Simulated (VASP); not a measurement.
# NdS (Pm-3m) in VASP: notebook

Runs on NdS. Level: LDA+U. Tasks: single point.

All numbers are computed with VASP 6.6.1; they aren't measurements. Logs are shortened: lines on timing, memory, paths and dates and some standing lists are left out, and cuts for length are marked.

### 1 The cell of the first run

The structure is cubic, space group Pm-3m (No. 221). Conventional cell: a = 3.395 Å, b = 3.395 Å, c = 3.395 Å, α = 90.00°, β = 90.00°, γ = 90.00°. Nd (site symmetry m-3m) has 8 S at 2.94 Å and 6 Nd at 3.40 Å within 3.9 Å. Within 3.9 Å of S (site symmetry m-3m) lie 8 Nd at 2.94 Å and 6 S at 3.40 Å.

### 2 Single point, LDA+U, collinear spin, ferromagnetic start

Input file INCAR:

```
SYSTEM = NdS
PREC = Accurate ; ENCUT = 600
EDIFF = 1E-6 ; ISMEAR = 0
SIGMA = 0.05 ; LREAL = .False.
LASPH = .True. ; NELM = 200
ALGO = Normal ; ISIF = 2
LWAVE = .False. ; LCHARG = .False.
ISPIN = 2 ; MAGMOM = 3.82 -0.02
LORBIT = 11 ; LMAXMIX = 6
LDAU = .True. ; LDAUTYPE = 2
LDAUL = 3 -1 ; LDAUU = 3 0
LDAUJ = 0 0 ; LDAUPRINT = 1
GGA = CA ; NBANDS = 21
GGA_COMPAT = .False.
```

Input file KPOINTS:

```
Automatic mesh
0
Gamma
  6 6 6
  0 0 0
```

Input file POSCAR:

```
NdS
1.0
    3.3950121400      0.0000000000      0.0000000000
    0.0000000000      3.3950121400      0.0000000000
    0.0000000000      0.0000000000      3.3950121400
Nd S
1 1
Direct
    0.0000000000      0.0000000000      0.0000000000
    0.5000000000      0.5000000000      0.5000000000
```

Potentials or basis: VASP PAW PBE potentials, release 64 (Nd, S).

Launch:

```console
> cat potpaw_PBE.64/Nd/POTCAR potpaw_PBE.64/S/POTCAR > POTCAR
> mpirun -np 1 vasp_std > vasp.out
```

OUTCAR:

```text
SYSTEM = NdS
   PREC = Accurate
   ENCUT = 600
   EDIFF = 1E-6
   ISMEAR = 0
   LREAL = .False.
   LASPH = .True.
   NELM = 200
   ISIF = 2
   ISPIN = 2
   LORBIT = 11
   GGA = CA

 ion  position               nearest neighbor table
   1  0.000  0.000  0.000-   2 2.94   2 2.94   2 2.94   2 2.94   2 2.94   2 2.94   2 2.94   2 2.94

   2  0.500  0.500  0.500-   1 2.94   1 2.94   1 2.94   1 2.94   1 2.94   1 2.94   1 2.94   1 2.94

  LATTYP: Found a simple cubic cell.
 ALAT       =     3.3950121400

  Lattice vectors:

 A1 = (   3.3950121400,   0.0000000000,   0.0000000000)
 A2 = (   0.0000000000,   3.3950121400,   0.0000000000)
 A3 = (   0.0000000000,   0.0000000000,   3.3950121400)

Analysis of symmetry for initial positions (statically):
=====================================================================
 Subroutine PRICEL returns:
 Original cell was already a primitive cell.

 Routine SETGRP: Setting up the symmetry group for a
 simple cubic supercell.

 Subroutine GETGRP returns: Found 48 space group operations
 (whereof 48 operations were pure point group operations)
 out of a pool of 48 trial point group operations.

The static configuration has the point symmetry O_h .

Analysis of symmetry for dynamics (positions and initial velocities):
=====================================================================
 Subroutine PRICEL returns:
 Original cell was already a primitive cell.

 Routine SETGRP: Setting up the symmetry group for a
 simple cubic supercell.

 Subroutine GETGRP returns: Found 48 space group operations
 (whereof 48 operations were pure point group operations)
 out of a pool of 48 trial point group operations.

The dynamic configuration has the point symmetry O_h .

Analysis of structural, dynamic, and magnetic symmetry:
=====================================================================
 Subroutine PRICEL returns:
 Original cell was already a primitive cell.

 Routine SETGRP: Setting up the symmetry group for a
 simple cubic supercell.

 Subroutine GETGRP returns: Found 48 space group operations
 (whereof 48 operations were pure point group operations)
 out of a pool of 48 trial point group operations.

The overall configuration has the point symmetry O_h .

 Subroutine INISYM returns: Found 48 space group operations
 (whereof 48 operations are pure point group operations),
 and found     1 'primitive' translations

----------------------------------------------------------------------------------------

                                     Primitive cell

  volume of cell :      39.1313

  direct lattice vectors                    reciprocal lattice vectors
     3.395012140  0.000000000  0.000000000     0.294549757  0.000000000  0.000000000
     0.000000000  3.395012140  0.000000000     0.000000000  0.294549757  0.000000000
     0.000000000  0.000000000  3.395012140     0.000000000  0.000000000  0.294549757

  length of vectors
     3.395012140  3.395012140  3.395012140     0.294549757  0.294549757  0.294549757

[... 124 lines left out ...]
  0.5871 -0.0000  0.4507  0.0000  0.0000  0.0000 -0.0000
 -0.0000  0.5152  0.0000 -0.0000  0.0000 -0.0000  0.0000
  0.4507  0.0000  0.3544 -0.0000  0.0000 -0.0000 -0.0000
  0.0000 -0.0000 -0.0000  0.9363 -0.0000  0.0000 -0.0000
  0.0000  0.0000  0.0000 -0.0000  0.3544  0.0000 -0.4507
  0.0000 -0.0000 -0.0000  0.0000  0.0000  0.0052  0.0000
 -0.0000  0.0000 -0.0000 -0.0000 -0.4507  0.0000  0.5871

spin component  2

  0.0031  0.0000  0.0001  0.0000  0.0000 -0.0000 -0.0000
  0.0000  0.0141 -0.0000  0.0000  0.0000  0.0000 -0.0000
  0.0001 -0.0000  0.0031  0.0000  0.0000 -0.0000  0.0000
  0.0000  0.0000  0.0000  0.0032  0.0000 -0.0000 -0.0000
  0.0000  0.0000  0.0000  0.0000  0.0031  0.0000 -0.0001
 -0.0000  0.0000 -0.0000 -0.0000  0.0000  0.0030  0.0000
 -0.0000 -0.0000  0.0000 -0.0000 -0.0001  0.0000  0.0031

 occupancies and eigenvectors

  o =  0.0030  v =  0.0000  0.0000  0.0000  0.0000  0.0000  0.0000  0.0000  0.6121 -0.0000 -0.7902  0.0000  0.0237 -0.0000  0.0184      0.0000  0.0000  0.0000  0.0000  0.0000  0.0000  0.0000  0.0000  0.0000  0.0000  0.0000  0.0000  0.0000  0.0000
  o =  0.0030  v =  0.0000  0.0000  0.0000  0.0000  0.0000  0.0000  0.0000  0.0184 -0.0000 -0.0237 -0.0000 -0.7902  0.0002 -0.6121      0.0000  0.0000  0.0000  0.0000  0.0000  0.0000  0.0000  0.0000  0.0000  0.0000  0.0000  0.0000  0.0000  0.0000
  o =  0.0030  v =  0.0000  0.0000  0.0000  0.0000  0.0000  0.0000  0.0000 -0.0000  0.0000  0.0000 -0.0000 -0.0002 -1.0000 -0.0001      0.0000  0.0000  0.0000  0.0000  0.0000  0.0000  0.0000  0.0000  0.0000  0.0000  0.0000  0.0000  0.0000  0.0000
  o =  0.0032  v =  0.0000  0.0000  0.0000  0.0000  0.0000  0.0000  0.0000  0.0008  0.0000  0.0007 -1.0000 -0.0006  0.0000  0.0007      0.0000  0.0000  0.0000  0.0000  0.0000  0.0000  0.0000  0.0000  0.0000  0.0000  0.0000  0.0000  0.0000  0.0000
  o =  0.0032  v =  0.0000  0.0000  0.0000  0.0000  0.0000  0.0000  0.0000 -0.7904 -0.0000 -0.6123 -0.0010 -0.0113  0.0000  0.0146      0.0000  0.0000  0.0000  0.0000  0.0000  0.0000  0.0000  0.0000  0.0000  0.0000  0.0000  0.0000  0.0000  0.0000
  o =  0.0032  v =  0.0000  0.0000  0.0000  0.0000  0.0000  0.0000  0.0000 -0.0146 -0.0000 -0.0113 -0.0009  0.6123  0.0000 -0.7904      0.0000  0.0000  0.0000  0.0000  0.0000  0.0000  0.0000  0.0000  0.0000  0.0000  0.0000  0.0000  0.0000  0.0000
  o =  0.0052  v =  0.0000  0.0000  0.0000 -0.0000  0.7906  0.0012  0.6124  0.0000  0.0000  0.0000  0.0000  0.0000  0.0000  0.0000      0.0000  0.0000  0.0000  0.0000  0.0000  0.0000  0.0000  0.0000  0.0000  0.0000  0.0000  0.0000  0.0000  0.0000
  o =  0.0052  v =  0.6124  0.0000 -0.7906 -0.0000 -0.0000 -0.0000  0.0000  0.0000  0.0000  0.0000  0.0000  0.0000  0.0000  0.0000      0.0000  0.0000  0.0000  0.0000  0.0000  0.0000  0.0000  0.0000  0.0000  0.0000  0.0000  0.0000  0.0000  0.0000
  o =  0.0052  v =  0.0000  0.0000  0.0000  0.0000  0.0010 -1.0000  0.0007  0.0000  0.0000  0.0000  0.0000  0.0000  0.0000  0.0000      0.0000  0.0000  0.0000  0.0000  0.0000  0.0000  0.0000  0.0000  0.0000  0.0000  0.0000  0.0000  0.0000  0.0000
  o =  0.0141  v =  0.0000  0.0000  0.0000  0.0000  0.0000  0.0000  0.0000  0.0000  1.0000 -0.0000  0.0000  0.0000  0.0000 -0.0000      0.0000  0.0000  0.0000  0.0000  0.0000  0.0000  0.0000  0.0000  0.0000  0.0000  0.0000  0.0000  0.0000  0.0000
  o =  0.5152  v =  0.0000  1.0000  0.0000  0.0000 -0.0000 -0.0000 -0.0000  0.0000  0.0000  0.0000  0.0000  0.0000  0.0000  0.0000      0.0000  0.0000  0.0000  0.0000  0.0000  0.0000  0.0000  0.0000  0.0000  0.0000  0.0000  0.0000  0.0000  0.0000
  o =  0.9363  v =  0.0000 -0.0000  0.0000  0.9739 -0.1390 -0.0000  0.1795  0.0000  0.0000  0.0000  0.0000  0.0000  0.0000  0.0000      0.0000  0.0000  0.0000  0.0000  0.0000  0.0000  0.0000  0.0000  0.0000  0.0000  0.0000  0.0000  0.0000  0.0000
  o =  0.9363  v = -0.7906  0.0000 -0.6124 -0.0000 -0.0000 -0.0000  0.0000  0.0000  0.0000  0.0000  0.0000  0.0000  0.0000  0.0000      0.0000  0.0000  0.0000  0.0000  0.0000  0.0000  0.0000  0.0000  0.0000  0.0000  0.0000  0.0000  0.0000  0.0000
  o =  0.9363  v =  0.0000  0.0000 -0.0000  0.2270  0.5964 -0.0000 -0.7699  0.0000  0.0000  0.0000  0.0000  0.0000  0.0000  0.0000      0.0000  0.0000  0.0000  0.0000  0.0000  0.0000  0.0000  0.0000  0.0000  0.0000  0.0000  0.0000  0.0000  0.0000

 number of electron      19.9999997 magnetization       3.7312988

 Free energy of the ion-electron system (eV)
  ---------------------------------------------------
  ext. energy  EPLUGINS =         0.00000000
  ---------------------------------------------------
  free energy    TOTEN  =       -14.37418455 eV

  energy without entropy =      -14.37011569  energy(sigma->0) =      -14.37215012

 E-fermi :   8.0550     XC(G=0): -11.6570

 val. band max:        8.0493336679   @ k =   0.5000   0.5000   0.5000
 cond. band min:       8.0766484103   @ k =   0.5000   0.5000   0.3333
 fundamental gap:      0.0273147424
 Fermi energy:         8.0549890029

 spin component 1

 k-point     1 :       0.0000    0.0000    0.0000
  band No.  band energies     occupation
      1     -29.1778      1.00000
      2     -10.0919      1.00000
      3     -10.0919      1.00000
      4     -10.0919      1.00000
      5      -6.3027      1.00000
      6       5.4306      1.00000
[... 469 lines left out ...]
     20      15.1824      0.00000
     21      15.1824      0.00000
 Fermi energy:         8.0549890029

 spin component 2

 k-point     1 :       0.0000    0.0000    0.0000
  band No.  band energies     occupation
      1     -27.7033      1.00000
      2      -8.9086      1.00000
      3      -8.9086      1.00000
      4      -8.9086      1.00000
      5      -6.2511      1.00000
      6       5.9245      1.00000
[... 469 lines left out ...]
     20      15.6426      0.00000
     21      15.6426      0.00000

------------------------ aborting loop because EDIFF is reached ----------------------------------------

  FORCE on cell =-STRESS in cart. coord.  units (eV):
  Direction    XX          YY          ZZ          XY          YZ          ZX
  --------------------------------------------------------------------------------------
  -------------------------------------------------------------------------------------
  Total        1.3998914      1.3998914      1.3998914      0.0000000      0.0000000      0.0000000
  in kB       57.3166685     57.3166685     57.3166685      0.0000000      0.0000000      0.0000000
  external PRESSURE =      57.3166685 kB  Pullay stress =       0.0000000 kB

 VOLUME and BASIS-vectors are now :
 -----------------------------------------------------------------------------
  energy-cutoff  :      600.00
  volume of cell :       39.13
      direct lattice vectors                 reciprocal lattice vectors
     3.395012140  0.000000000  0.000000000     0.294549757  0.000000000  0.000000000
     0.000000000  3.395012140  0.000000000     0.000000000  0.294549757  0.000000000
     0.000000000  0.000000000  3.395012140     0.000000000  0.000000000  0.294549757

 POSITION                                       TOTAL-FORCE (eV/Angst)
 -----------------------------------------------------------------------------------
      0.00000      0.00000      0.00000         0.000000      0.000000      0.000000
      1.69751      1.69751      1.69751         0.000000      0.000000      0.000000
 -----------------------------------------------------------------------------------
    total drift:                               -0.000000      0.000000      0.000000

  FREE ENERGIE OF THE ION-ELECTRON SYSTEM (eV)
  ---------------------------------------------------
  free  energy   TOTEN  =       -14.3741845474 eV

  energy  without entropy=      -14.3701156899  energy(sigma->0) =      -14.37215012

 total charge

# of ion       s       p       d       f       tot
--------------------------------------------------
    1        1.975   5.407   0.571   3.365  11.318
    2        1.311   2.441   0.000   0.000   3.752
--------------------------------------------------
tot          3.286   7.848   0.571   3.365  15.070

 magnetization (x)

# of ion       s       p       d       f       tot
--------------------------------------------------
    1       -0.001  -0.103   0.157   3.302   3.354
    2       -0.005  -0.048   0.000   0.000  -0.053
--------------------------------------------------
tot         -0.006  -0.151   0.157   3.302   3.301
```

Run time: 87 s. Hardware: 1 thread of Intel Xeon 8481C, shared host; peak memory 0.18 GiB.

What came out:

```yaml
Free_energy: -14.3742 eV
Pressure: 5.7 GPa
Net_moment: 3.73 μB per cell
Site_moments: Nd +3.35; S -0.05 μB
Valence_electrons_inside_the_program's_atomic_spheres: Nd 11.32; S 3.75
```

Eigenvalues of the final occupation matrices:
```csv
site,spin,trace,eigenvalues
site 1 f,1,3.34,0.01 0.01 0.01 0.52 0.94 0.94 0.94
site 1 f,2,0.03,0.00 0.00 0.00 0.00 0.00 0.00 0.01
```

Caveat: the magnetic or orbital state may not be the lowest; the cell stands under pressure; the PAW data sets were made with another functional, which shifts forces and pressure a little; spin-orbit coupling is left out, which moves the levels of the heavy elements.

### 3 Single point, LDA+U, collinear spin

Input file INCAR:

```
SYSTEM = NdS
  ALGO = Normal
  EDIFF = 1E-6
  ENCUT = 600
  GGA = CA
  GGA_COMPAT = .FALSE.
  ISIF = 2
  ISMEAR = 0
  ISPIN = 2
  LASPH = .TRUE.
  LCHARG = .FALSE.
  LDAU = .TRUE.
  LDAUJ = 0 0
  LDAUL = 3 -1
  LDAUPRINT = 1
  LDAUTYPE = 2
  LDAUU = 3 0
  LMAXMIX = 6
  LORBIT = 11
  LREAL = .FALSE.
  LWAVE = .FALSE.
  MAGMOM = 3.6 -0.04
  NBANDS = 21
  NELM = 200
  PREC = Accurate
  SIGMA = 0.05
```

Input file KPOINTS:

```
k-points
0
G
  6 6 6
  0 0 0
```

POSCAR is that of step 2.

Potentials or basis: VASP PAW PBE potentials, release 64 (Nd, S).

Launch:

```console
> cat potpaw_PBE.64/Nd/POTCAR potpaw_PBE.64/S/POTCAR > POTCAR
> mpirun -np 1 vasp_std > vasp.out
```

It took 86 s on 1 thread of Intel Xeon 8481C, shared host; peak memory 0.18 GiB.

The run converged. Its results:

| Item | Value |
| --- | --- |
| Free energy | -14.3742 eV |
| Pressure | 5.6 GPa |
| Net moment | 3.73 μB per cell |
| Site moments | Nd +3.35; S -0.05 μB |
| Valence electrons inside the program's atomic spheres | Nd 11.32; S 3.75 |

Levels at points of the mesh, in eV from the Fermi level:
Spin up:
```csv
k point,band 9,band 10,band 11,band 12,band 13,band 14,band 15,band 16
"(0.00, 0.00, 0.00)",-1.89,-1.89,-0.39,-0.39,-0.39,-0.08,1.59,1.59
"(0.50, 0.00, 0.00)",-1.32,-1.05,-1.05,-0.51,-0.20,0.89,1.75,1.75
"(0.50, 0.50, 0.00)",-1.23,-1.23,-0.92,-0.88,0.64,1.66,1.78,1.78
"(0.50, 0.50, 0.50)",-1.20,-1.20,-1.20,-0.01,1.91,1.91,1.91,6.26
```
Spin down:
```tsv
k point	band 4	band 5	band 6	band 7	band 8	band 9	band 10	band 11	band 12	band 13
(0.00, 0.00, 0.00)	-16.97	-14.31	-2.13	-2.13	-2.13	-1.29	-1.29	3.23	3.23	3.23
(0.50, 0.00, 0.00)	-16.77	-12.30	-6.39	-3.17	-3.17	0.26	2.07	3.31	3.31	3.42
(0.50, 0.50, 0.00)	-16.62	-13.46	-4.04	-4.04	-2.07	-0.23	2.04	2.26	2.26	3.46
(0.50, 0.50, 0.50)	-17.86	-12.57	-6.29	-6.29	-6.29	3.63	3.63	3.63	3.71	3.88
```

Eigenvalues of the final occupation matrices:
```csv
site,spin,trace,eigenvalues
site 1 f,1,3.34,0.01 0.01 0.01 0.51 0.94 0.94 0.94
site 1 f,2,0.03,0.00 0.00 0.00 0.00 0.00 0.00 0.01
```

Caveat: the magnetic or orbital state may not be the lowest; the cell stands under pressure; the PAW data sets were made with another functional, which shifts forces and pressure a little; spin-orbit coupling is left out, which moves the levels of the heavy elements.
